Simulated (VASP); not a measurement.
Level of theory: PBE GGA, VASP's PBE PAW potentials (set 64) (plane waves; VASP 6.6.1).

VASP input:

File KPOINTS:
```
kpoints
0
Gamma
 11 11 11
0 0 0
```

**INCAR**
```
SYSTEM  =  LiI
PREC  =  Accurate; ENCUT  =  400; LREAL  =  .False.
LASPH  =  .True.
EDIFF  =  1E-6; NELM  =  100; ALGO  =  Normal
LMAXMIX  =  4
ISMEAR  =  -1; SIGMA  =  0.05
GGA  =  PE
ISIF  =  2
LWAVE  =  .False.; LCHARG  =  .False.
```

File POSCAR:
```
LiI
1
    0.0000000000     2.9817880000     2.9817880000
    2.9817880000     0.0000000000     2.9817880000
    2.9817880000     2.9817880000     0.0000000000
Li I
1 1
Direct
  0.0000000000   0.0000000000   0.0000000000
  0.5000000000   0.5000000000   0.5000000000
```

POTCAR, in this order: Li_sv I (PBE.64 set). Program: vasp_std.

Problem. What does the run give for the energy per atom (σ→0)?

Solution. 
The energy per atom (σ→0) is -283.4 kJ/mol of atoms.

**OSZICAR**
```
...
DAV:   7    -0.587385208382E+01   -0.98804E-02   -0.32539E-02  1216   0.123E+00    0.315E-01
DAV:   8    -0.587452063929E+01   -0.66856E-03   -0.43367E-03  1155   0.498E-01    0.712E-02
DAV:   9    -0.587452553120E+01   -0.48919E-05   -0.10917E-04  1427   0.968E-02    0.621E-02
DAV:  10    -0.587452936687E+01   -0.38357E-05   -0.24951E-05  1233   0.357E-02    0.415E-02
DAV:  11    -0.587454758998E+01   -0.18223E-04   -0.33323E-05  1093   0.468E-02    0.196E-02
DAV:  12    -0.587455012799E+01   -0.25380E-05   -0.81291E-07  1091   0.933E-03    0.507E-03
DAV:  13    -0.587455040628E+01   -0.27829E-06   -0.30504E-07   707   0.464E-03
   1 F= -.58745504E+01 E0= -.58745504E+01  d E =-.513916E-11
```

The structure comes from a computed database's LiI entry; how it stands against other phases isn't given here. The cell was not relaxed at this level. The run is one of a series of settings (KPOINTS 11×11×11 Γ-centred mesh against the base run), some of them coarse on purpose.
